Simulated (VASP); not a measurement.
Input for VASP

**POSCAR**
```
MnSb
1
    2.1063000000    -3.6482190000     0.0000000000
    2.1063000000     3.6482190000     0.0000000000
    0.0000000000     0.0000000000     5.9058000000
Mn Sb
2 2
Direct
  0.0000000000   0.0000000000   0.5000000000
  0.0000000000   0.0000000000   0.0000000000
  0.3333330000   0.6666670000   0.2500000000
  0.6666670000   0.3333330000   0.7500000000
```

KPOINTS:
```
Automatic mesh
0
Gamma
6 6 4
0 0 0
```

INCAR:
```
SYSTEM = MnSb
PREC = Accurate
ENCUT = 400
EDIFF = 1E-6
NELM = 100
ALGO = Normal
LREAL = .FALSE.
LASPH = .TRUE.
ISMEAR = 1
SIGMA = 0.1
GGA = PE
LMAXMIX = 4
ISPIN = 2
MAGMOM = 3.6 3.6 0.0 0.0
LORBIT = 10
LWAVE = .FALSE.
LCHARG = .FALSE.
ISIF = 2
NBANDS = 17
```

POTCAR, in this order: Mn_pv Sb (PBE.64 set). Program: vasp_std.

### Question
Does this input run properly? What does VASP do?

### Answer
There is a fault: NBANDS is too small to hold all electrons. VASP stops with an error: The number of bands is not sufficient to hold all electrons. I am sorry, but this calculation does not make sense. If you want to calculate only selected states, you need to set either EFERMI or EREF. EREF specifies around which energy states are supposed to be calculated. I found NBANDS = 17, NELECT = 36. ----> I REFUSE TO CONTINUE WITH THIS SICK JOB ... BYE!!! <----

standard output:
```
 POSCAR found type information on POSCAR MnSb
 POSCAR found :  2 types and       4 ions
 Reading from existing POTCAR
 Reading from existing POTCAR
 LDA part: xc-table for (Slater+PW92), standard interpolation

 -----------------------------------------------------------------------------
|                                                                             |
|     EEEEEEE  RRRRRR   RRRRRR   OOOOOOO  RRRRRR      ###     ###     ###     |
|     E        R     R  R     R  O     O  R     R     ###     ###     ###     |
|     E        R     R  R     R  O     O  R     R     ###     ###     ###     |
|     EEEEE    RRRRRR   RRRRRR   O     O  RRRRRR       #       #       #      |
|     E        R   R    R   R    O     O  R   R                               |
|     E        R    R   R    R   O     O  R    R      ###     ###     ###     |
|     EEEEEEE  R     R  R     R  OOOOOOO  R     R     ###     ###     ###     |
|                                                                             |
|     The number of bands is not sufficient to hold all electrons. I am       |
|     sorry, but this calculation does not make sense. If you want to         |
|     calculate only selected states, you need to set either EFERMI or        |
|     EREF. EREF specifies around which energy states are supposed to be      |
|     calculated.                                                             |
|     I found NBANDS = 17, NELECT = 36.                                       |
|                                                                             |
|       ---->  I REFUSE TO CONTINUE WITH THIS SICK JOB ... BYE!!! <----       |
|                                                                             |
 -----------------------------------------------------------------------------
```

To mend it, remove NBANDS.

The mended run (PBE GGA, plane waves, VASP's PBE PAW potentials (set 64)) converges, and its OSZICAR ends with
```
   1 F= -.26195521E+02 E0= -.26194967E+02  d E =-.166137E-02  mag=     6.8348
```

The compound is MnSb in the NiAs type structure. The cell was not relaxed at this level.
